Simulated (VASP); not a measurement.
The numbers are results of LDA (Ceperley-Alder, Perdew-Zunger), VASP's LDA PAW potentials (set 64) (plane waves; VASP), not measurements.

Input for VASP

KPOINTS:
```
Regular mesh
0
Gamma
 6 6 5
```

INCAR:
```
! general
SYSTEM  = SnO
PREC    = Accurate
ENCUT   = 520   ! plane-wave cut-off (eV)
LREAL   = .FALSE.
LASPH   = .TRUE.

! electronic loop
EDIFF   = 1E-6   ! SCF stop (eV)
NELM    = 100   ! most electronic steps
ALGO    = Normal   ! blocked Davidson
LMAXMIX = 4   ! l cut-off of mixed one-centre charges

! smearing
ISMEAR  = 0   ! Gaussian
SIGMA   = 0.05

! ions
IBRION  = 2   ! conjugate gradients
NSW     = 60   ! most ionic steps
ISIF    = 3
EDIFFG  = -0.01   ! ionic stop

! output
LWAVE   = .FALSE.
LCHARG  = .FALSE.
```

POSCAR:
```
SnO
1.0
  3.8000000000   0.0000000000   0.0000000000
  0.0000000000   3.8000000000   0.0000000000
  0.0000000000   0.0000000000   4.8400000000
Sn O
2 2
direct
  0.5000000000   0.0000000000   0.7620000000
  0.0000000000   0.5000000000   0.2380000000
  0.5000000000   0.5000000000   0.0000000000
  0.0000000000   0.0000000000   0.0000000000
```

POTCAR, in this order: Sn_d O (LDA.64 set). Program: vasp_std.

Output of the run:

### OSZICAR
```
...
DAV:   1    -0.258327195555E+02   -0.11981E+00   -0.26346E+00  1800   0.281E+01    0.212E+00
DAV:   2    -0.257382552063E+02    0.94464E-01   -0.36933E-01  1896   0.682E+00    0.708E-01
DAV:   3    -0.257237502034E+02    0.14505E-01   -0.31735E-02  1744   0.386E+00    0.295E-01
DAV:   4    -0.257208302310E+02    0.29200E-02   -0.10032E-02  2000   0.193E+00    0.790E-02
DAV:   5    -0.257207187404E+02    0.11149E-03   -0.24161E-03  2160   0.541E-01    0.447E-02
DAV:   6    -0.257206547948E+02    0.63946E-04   -0.16482E-04  2024   0.138E-01    0.227E-02
DAV:   7    -0.257206512357E+02    0.35591E-05   -0.24869E-05  2232   0.526E-02    0.913E-03
DAV:   8    -0.257206500939E+02    0.11418E-05   -0.91535E-06  1720   0.412E-02    0.215E-03
DAV:   9    -0.257206502499E+02   -0.15597E-06   -0.21922E-06  1040   0.115E-02
   3 F= -.25720650E+02 E0= -.25720430E+02  d E =-.106832E-01
       N       E                     dE             d eps       ncg     rms          rms(c)
DAV:   1    -0.257471469040E+02   -0.26497E-01   -0.14220E+00  2280   0.119E+01    0.945E-01
DAV:   2    -0.257286784091E+02    0.18468E-01   -0.90220E-02  1936   0.306E+00    0.294E-01
DAV:   3    -0.257259495161E+02    0.27289E-02   -0.69952E-03  1920   0.179E+00    0.130E-01
DAV:   4    -0.257253748710E+02    0.57465E-03   -0.22691E-03  2064   0.884E-01    0.368E-02
DAV:   5    -0.257253564204E+02    0.18451E-04   -0.59434E-04  2008   0.252E-01    0.193E-02
DAV:   6    -0.257253454470E+02    0.10973E-04   -0.41468E-05  2416   0.718E-02    0.973E-03
DAV:   7    -0.257253451849E+02    0.26211E-06   -0.37867E-06  1560   0.206E-02
   4 F= -.25725345E+02 E0= -.25724983E+02  d E =-.469494E-02
       N       E                     dE             d eps       ncg     rms          rms(c)
DAV:   1    -0.259236181941E+02   -0.19827E+00   -0.12350E+01  2288   0.337E+01    0.282E+00
DAV:   2    -0.257608630625E+02    0.16276E+00   -0.77085E-01  2008   0.910E+00    0.887E-01
DAV:   3    -0.257363109104E+02    0.24552E-01   -0.59778E-02  1904   0.551E+00    0.374E-01
DAV:   4    -0.257316532960E+02    0.46576E-02   -0.18301E-02  2120   0.247E+00    0.109E-01
DAV:   5    -0.257315015445E+02    0.15175E-03   -0.50595E-03  2064   0.755E-01    0.638E-02
DAV:   6    -0.257314040055E+02    0.97539E-04   -0.49583E-04  2440   0.255E-01    0.299E-02
DAV:   7    -0.257314026300E+02    0.13755E-05   -0.50616E-05  2208   0.765E-02    0.472E-03
DAV:   8    -0.257314029493E+02   -0.31922E-06   -0.73149E-06  1632   0.190E-02
   5 F= -.25731403E+02 E0= -.25731151E+02  d E =-.107527E-01
       N       E                     dE             d eps       ncg     rms          rms(c)
DAV:   1    -0.257713097828E+02   -0.39907E-01   -0.17120E+00  2208   0.130E+01    0.118E+00
DAV:   2    -0.257417963043E+02    0.29513E-01   -0.10637E-01  1872   0.344E+00    0.506E-01
DAV:   3    -0.257360296469E+02    0.57667E-02   -0.11174E-02  1856   0.212E+00    0.229E-01
DAV:   4    -0.257347091053E+02    0.13205E-02   -0.36201E-03  2216   0.983E-01    0.588E-02
DAV:   5    -0.257347043072E+02    0.47981E-05   -0.12140E-03  2064   0.430E-01    0.328E-02
DAV:   6    -0.257346851296E+02    0.19178E-04   -0.17639E-04  2224   0.122E-01    0.114E-02
DAV:   7    -0.257346853689E+02   -0.23931E-06   -0.13972E-05  1592   0.287E-02    0.268E-03
DAV:   8    -0.257346852765E+02    0.92342E-07   -0.79456E-07   840   0.104E-02
   6 F= -.25734685E+02 E0= -.25734432E+02  d E =-.328233E-02
       N       E                     dE             d eps       ncg     rms          rms(c)
DAV:   1    -0.257904639144E+02   -0.55779E-01   -0.24978E+00  2184   0.157E+01    0.144E+00
DAV:   2    -0.257471993353E+02    0.43265E-01   -0.15835E-01  1872   0.414E+00    0.616E-01
DAV:   3    -0.257386653247E+02    0.85340E-02   -0.16462E-02  1888   0.259E+00    0.279E-01
DAV:   4    -0.257367067075E+02    0.19586E-02   -0.53146E-03  2192   0.121E+00    0.721E-02
DAV:   5    -0.257366999780E+02    0.67295E-05   -0.17848E-03  2048   0.525E-01    0.396E-02
DAV:   6    -0.257366728337E+02    0.27144E-04   -0.26071E-04  2232   0.149E-01    0.141E-02
DAV:   7    -0.257366730473E+02   -0.21358E-06   -0.20571E-05  1592   0.350E-02    0.316E-03
DAV:   8    -0.257366729355E+02    0.11174E-06   -0.11052E-06   888   0.123E-02
   7 F= -.25736673E+02 E0= -.25736415E+02  d E =-.526999E-02
       N       E                     dE             d eps       ncg     rms          rms(c)
DAV:   1    -0.257433568121E+02   -0.66838E-02   -0.30603E-01  2176   0.561E+00    0.500E-01
DAV:   2    -0.257381090229E+02    0.52478E-02   -0.19078E-02  1872   0.151E+00    0.214E-01
DAV:   3    -0.257370631151E+02    0.10459E-02   -0.20265E-03  1840   0.897E-01    0.962E-02
DAV:   4    -0.257368291344E+02    0.23398E-03   -0.63434E-04  2216   0.405E-01    0.244E-02
DAV:   5    -0.257368270337E+02    0.21008E-05   -0.19883E-04  2064   0.173E-01    0.132E-02
DAV:   6    -0.257368239933E+02    0.30404E-05   -0.29464E-05  2216   0.508E-02    0.471E-03
DAV:   7    -0.257368240047E+02   -0.11361E-07   -0.23536E-06  1088   0.122E-02
   8 F= -.25736824E+02 E0= -.25736564E+02  d E =-.542106E-02
       N       E                     dE             d eps       ncg     rms          rms(c)
DAV:   1    -0.257596728896E+02   -0.22849E-01   -0.74242E-01  1744   0.128E+01    0.981E-01
DAV:   2    -0.257420974102E+02    0.17575E-01   -0.82014E-02  2000   0.344E+00    0.360E-01
DAV:   3    -0.257384436244E+02    0.36538E-02   -0.85810E-03  1744   0.195E+00    0.141E-01
DAV:   4    -0.257379189728E+02    0.52465E-03   -0.24717E-03  2176   0.758E-01    0.438E-02
DAV:   5    -0.257378900780E+02    0.28895E-04   -0.49942E-04  2088   0.268E-01    0.208E-02
DAV:   6    -0.257378813879E+02    0.86901E-05   -0.44862E-05  2200   0.807E-02    0.964E-03
DAV:   7    -0.257378811743E+02    0.21360E-06   -0.61665E-06  1904   0.335E-02
   9 F= -.25737881E+02 E0= -.25737604E+02  d E =-.105717E-02
       N       E                     dE             d eps       ncg     rms          rms(c)
DAV:   1    -0.257381362546E+02   -0.25487E-03   -0.80938E-03  1752   0.131E+00    0.103E-01
DAV:   2    -0.257379420926E+02    0.19416E-03   -0.90811E-04  2032   0.363E-01    0.379E-02
DAV:   3    -0.257379015117E+02    0.40581E-04   -0.90541E-05  1744   0.206E-01    0.149E-02
DAV:   4    -0.257378955863E+02    0.59254E-05   -0.26910E-05  2168   0.802E-02    0.447E-03
DAV:   5    -0.257378952747E+02    0.31160E-06   -0.55672E-06  1424   0.291E-02
  10 F= -.25737895E+02 E0= -.25737620E+02  d E =-.107127E-02
       N       E                     dE             d eps       ncg     rms          rms(c)
DAV:   1    -0.257380046734E+02   -0.10909E-03   -0.26007E-01  1680   0.378E+00    0.238E-01
DAV:   2    -0.257381671296E+02   -0.16246E-03   -0.12861E-02  2152   0.101E+00    0.115E-01
DAV:   3    -0.257379345060E+02    0.23262E-03   -0.55924E-04  1848   0.348E-01    0.615E-02
DAV:   4    -0.257378578197E+02    0.76686E-04   -0.24374E-04  2128   0.242E-01    0.125E-02
DAV:   5    -0.257378583923E+02   -0.57264E-06   -0.64681E-05  2112   0.117E-01    0.719E-03
DAV:   6    -0.257378576356E+02    0.75671E-06   -0.47031E-06  1368   0.230E-02
  11 F= -.25737858E+02 E0= -.25737561E+02  d E =0.376391E-04
       N       E                     dE             d eps       ncg     rms          rms(c)
DAV:   1    -0.257381521415E+02   -0.29375E-03   -0.72859E-02  1752   0.203E+00    0.123E-01
DAV:   2    -0.257381552244E+02   -0.30829E-05   -0.32655E-03  2040   0.504E-01    0.591E-02
DAV:   3    -0.257380950134E+02    0.60211E-04   -0.17486E-04  1888   0.184E-01    0.309E-02
DAV:   4    -0.257380754516E+02    0.19562E-04   -0.57364E-05  2208   0.111E-01    0.659E-03
DAV:   5    -0.257380755474E+02   -0.95809E-07   -0.14895E-05  2088   0.528E-02    0.375E-03
DAV:   6    -0.257380753082E+02    0.23923E-06   -0.10793E-06   760   0.115E-02
  12 F= -.25738075E+02 E0= -.25737791E+02  d E =-.180033E-03
```

**OUTCAR**
```
------------------------ aborting loop because EDIFF is reached ----------------------------------------
  FORCE on cell =-STRESS in cart. coord.  units (eV):
  Direction    XX          YY          ZZ          XY          YZ          ZX
  --------------------------------------------------------------------------------------
  Total       -0.0042581     -0.0042581      0.0072773      0.0000000      0.0000000      0.0000000
  in kB       -0.1038246     -0.1038246      0.1774423      0.0000000      0.0000000      0.0000000
  external PRESSURE =      -0.0100690 kB  Pullay stress =       0.0000000 kB
  volume of cell :       65.71
      direct lattice vectors                 reciprocal lattice vectors
     3.764839497  0.000000000  0.000000000     0.265615573  0.000000000  0.000000000
     0.000000000  3.764839497  0.000000000     0.000000000  0.265615573 -0.000000000
     0.000000000  0.000000000  4.635864402     0.000000000 -0.000000000  0.215709502
 POSITION                                       TOTAL-FORCE (eV/Angst)
 -----------------------------------------------------------------------------------
      1.88242      0.00000      3.48430        -0.000000      0.000000      0.001754
      0.00000      1.88242      1.15156         0.000000     -0.000000     -0.001754
      1.88242      1.88242      0.00000        -0.000000     -0.000000      0.000000
      0.00000      3.76484      4.63586         0.000000      0.000000      0.000000
 -----------------------------------------------------------------------------------
    total drift:                                0.000000      0.000000      0.000000
  FREE ENERGIE OF THE ION-ELECTRON SYSTEM (eV)
  ---------------------------------------------------
  free  energy   TOTEN  =       -25.7380753082 eV

  energy  without entropy=      -25.7375064714  energy(sigma->0) =      -25.73779089

 reached required accuracy - stopping structural energy minimisation
```
(Selected blocks of OUTCAR.)

File CONTCAR:
```
SnO
   1.00000000000000
     3.7648394969774901    0.0000000000000000    0.0000000000000000
     0.0000000000000000    3.7648394969774901    0.0000000000000000
     0.0000000000000000    0.0000000000000000    4.6358644017997506
  Sn              O
     2     2
Direct
     0.5000000000000000    0.0000000000000000    0.7515976276893592
     0.0000000000000000    0.5000000000000000    0.2484023723106408
     0.5000000000000000    0.5000000000000000    0.0000000000000000
     0.0000000000000000    1.0000000000000000    1.0000000000000000
```

Energy and stress use the plane-wave basis of the starting cell.

The compound is SnO in the litharge structure. This run relaxes it. Symmetry was kept, so distortions that lower it aren't found.
